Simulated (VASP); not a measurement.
Output of a VASP run:

File OSZICAR:
```
       N       E                     dE             d eps       ncg     rms          rms(c)
DAV:   1     0.747626684502E+02    0.74763E+02   -0.72406E+03   384   0.119E+03
DAV:   2    -0.366566745895E+01   -0.78428E+02   -0.73684E+02   460   0.205E+02
DAV:   3    -0.828343972014E+01   -0.46178E+01   -0.45734E+01   540   0.461E+01
DAV:   4    -0.844893527173E+01   -0.16550E+00   -0.16537E+00   592   0.832E+00
DAV:   5    -0.845208747640E+01   -0.31522E-02   -0.31521E-02   516   0.103E+00    0.150E+01
DAV:   6    -0.835313861365E+01    0.98949E-01   -0.19383E-01   464   0.254E+00    0.911E+00
DAV:   7    -0.835542470595E+01   -0.22861E-02   -0.21894E-01   520   0.309E+00    0.942E-01
DAV:   8    -0.835408300552E+01    0.13417E-02   -0.28058E-02   464   0.847E-01    0.307E-01
DAV:   9    -0.835429396701E+01   -0.21096E-03   -0.10297E-03   492   0.261E-01    0.109E-01
DAV:  10    -0.835443691085E+01   -0.14294E-03   -0.14326E-04   464   0.839E-02    0.274E-02
DAV:  11    -0.835444960160E+01   -0.12691E-04   -0.14536E-05   536   0.264E-02    0.249E-02
DAV:  12    -0.835445020007E+01   -0.59847E-06   -0.23145E-06   460   0.902E-03
   1 F= -.83544502E+01 E0= -.83544502E+01  d E =-.835445E+01
       N       E                     dE             d eps       ncg     rms          rms(c)
DAV:   1    -0.842582245551E+01   -0.71373E-01   -0.16384E+00   444   0.967E+00    0.201E+00
DAV:   2    -0.837959953246E+01    0.46223E-01   -0.14283E-01   520   0.294E+00    0.106E+00
DAV:   3    -0.836052934215E+01    0.19070E-01   -0.33145E-02   672   0.119E+00    0.808E-01
DAV:   4    -0.835943931422E+01    0.10900E-02   -0.63549E-03   696   0.470E-01    0.431E-01
DAV:   5    -0.835986075510E+01   -0.42144E-03   -0.38063E-03   648   0.335E-01    0.668E-02
DAV:   6    -0.835985427488E+01    0.64802E-05   -0.66440E-05   452   0.627E-02    0.360E-02
DAV:   7    -0.835985339040E+01    0.88448E-06   -0.97007E-06   604   0.200E-02
   2 F= -.83598534E+01 E0= -.83598534E+01  d E =-.540319E-02
       N       E                     dE             d eps       ncg     rms          rms(c)
DAV:   1    -0.836112854251E+01   -0.12743E-02   -0.28436E-02   448   0.127E+00    0.239E-01
DAV:   2    -0.836029579042E+01    0.83275E-03   -0.23759E-03   508   0.392E-01    0.131E-01
DAV:   3    -0.835995353192E+01    0.34226E-03   -0.75238E-04   652   0.180E-01    0.867E-02
DAV:   4    -0.835996050709E+01   -0.69752E-05   -0.58144E-05   712   0.470E-02    0.463E-02
DAV:   5    -0.835997384724E+01   -0.13340E-04   -0.56877E-05   648   0.397E-02    0.659E-03
DAV:   6    -0.835997364658E+01    0.20066E-06   -0.95305E-07   336   0.755E-03
   3 F= -.83599736E+01 E0= -.83599736E+01  d E =-.552345E-02
```

### OUTCAR
```
------------------------ aborting loop because EDIFF is reached ----------------------------------------
  FORCE on cell =-STRESS in cart. coord.  units (eV):
  Direction    XX          YY          ZZ          XY          YZ          ZX
  --------------------------------------------------------------------------------------
  Total        0.0025740      0.0025740      0.0025740      0.0000000     -0.0000000     -0.0000000
  in kB        0.0543853      0.0543853      0.0543853      0.0000000     -0.0000000     -0.0000000
  external PRESSURE =       0.0543853 kB  Pullay stress =       0.0000000 kB
  volume of cell :       75.83
      direct lattice vectors                 reciprocal lattice vectors
     0.000000000  3.359447271  3.359447271    -0.148834007  0.148834007  0.148834007
     3.359447271  0.000000000  3.359447271     0.148834007 -0.148834007  0.148834007
     3.359447271  3.359447271  0.000000000     0.148834007  0.148834007 -0.148834007
 POSITION                                       TOTAL-FORCE (eV/Angst)
 -----------------------------------------------------------------------------------
      0.00000      0.00000      0.00000         0.000000      0.000000      0.000000
      3.35945      3.35945      3.35945        -0.000000     -0.000000     -0.000000
 -----------------------------------------------------------------------------------
    total drift:                                0.000000      0.000000      0.000000
  FREE ENERGIE OF THE ION-ELECTRON SYSTEM (eV)
  ---------------------------------------------------
  free  energy   TOTEN  =        -8.3599736466 eV

  energy  without entropy=       -8.3599736466  energy(sigma->0) =       -8.35997365

 reached required accuracy - stopping structural energy minimisation
```
(Selected blocks of OUTCAR.)

**POSCAR**
```
SrTe
1
    0.0000000000     3.3300000000     3.3300000000
    3.3300000000     0.0000000000     3.3300000000
    3.3300000000     3.3300000000     0.0000000000
Sr Te
1 1
Direct
  0.0000000000   0.0000000000   0.0000000000
  0.5000000000   0.5000000000   0.5000000000
```

Q: Write an INCAR and KPOINTS that could have produced this output.

A: Several could match; the one computed here: the input of the run itself, PW91 GGA, plane waves, VASP's PBE PAW potentials (set 64).

**KPOINTS**
```
Automatic mesh
0
Gamma
6 6 6
0 0 0
```

**INCAR**
```
LASPH = .TRUE.   # aspherical one-centre terms
NSW = 60   # most ionic steps
GGA = 91
SIGMA = 0.05   # width (eV)
IBRION = 2   # conjugate gradients
LMAXMIX = 4
NELM = 100   # most electronic steps
ALGO = Normal   # blocked Davidson
SYSTEM = SrTe
EDIFF = 1E-6   # SCF stop (eV)
PREC = Accurate
ISMEAR = 0   # Gaussian
ISIF = 3   # ions, shape and volume
LCHARG = .FALSE.
ENCUT = 520
LREAL = .FALSE.
EDIFFG = -0.01
LWAVE = .FALSE.
```

POTCAR, in this order: Sr_sv Te (PBE.64 set). Program: vasp_std.

Energy and stress use the plane-wave basis of the starting cell.

The compound is SrTe in the rock salt structure. This run relaxes it. Symmetry was kept, so distortions that lower it aren't found.
